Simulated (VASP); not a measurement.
VASP input:

KPOINTS:
```
Automatic mesh
0
Gamma
2 2 2
0 0 0
```

### POSCAR
```
Hf2CN
1
    1.6176800000     0.9339680000     5.2826900000
   -1.6176800000     0.9339680000     5.2826900000
    0.0000000000    -1.8679360000     5.2826900000
Hf C N
2 1 1
Direct
  0.7486470000   0.7486470000   0.7486470000
  0.2513530000   0.2513530000   0.2513530000
  0.0000000000   0.0000000000   0.0000000000
  0.5000000000   0.5000000000   0.5000000000
```

**INCAR**
```
AEXX = 0.25
ALGO = Normal
EDIFF = 1E-6
ENCUT = 520
GGA = PE
HFSCREEN = 0.2
ISIF = 2
ISMEAR = 1
ISYM = 3
LASPH = .TRUE.
LCHARG = .FALSE.
LHFCALC = .TRUE.
LMAXMIX = 6
LREAL = .FALSE.
LWAVE = .FALSE.
NELM = 100
PREC = Accurate
PRECFOCK = Fast
SIGMA = 0.1
SYSTEM = Hf2CN
```

POTCAR, in this order: Hf_pv C N (PBE.64 set). Program: vasp_std.

Question: Translate this HSE06 calculation to the unnamed code.

Answer: One equivalent input (not run):
Unnamed-code input:
```yaml
crystal:
  lattice:
    - [1.6176800, 0.9339680, 5.2826900]
    - [-1.6176800, 0.9339680, 5.2826900]
    - [0.0000000, -1.8679360, 5.2826900]
  atoms:
    - { symbol: Hf, position: [0.7486470, 0.7486470, 0.7486470] }
    - { symbol: Hf, position: [0.2513530, 0.2513530, 0.2513530] }
    - { symbol: C, position: [0.0000000, 0.0000000, 0.0000000] }
    - { symbol: N, position: [0.5000000, 0.5000000, 0.5000000] }
kpoints:
  mp_grid: { grid: [2, 2, 2] }
hamiltonian:
  xc: hse06
  pseudopotentials: { kind: paw }
scf:
  occupations: { method: methfessel_paxton, width: 0.1 }
  max_iter: 100
output: { forces: true, stress: true, eigenvalues: true }
```
Limits of the translation: each code has its own PAW files, so the cut-off isn't converted (ENCUT is set for VASP's; basis.ecutwfc is left out, and the unnamed code then takes the one that its files recommend); the unnamed code stops its SCF on the density residual and VASP on the energy change (EDIFF); the unnamed code's hse06 screens at 0.11 per bohr (0.208 per Å), slightly more than HFSCREEN = 0.2.

The structure comes from a computed database's Hf2CN entry (R-3m); how it stands against other phases isn't given here. The cell was not relaxed at this level. The k-mesh is coarse (spacing up to 1.14 per Å, 2π included), so the numbers may not be converged in it.
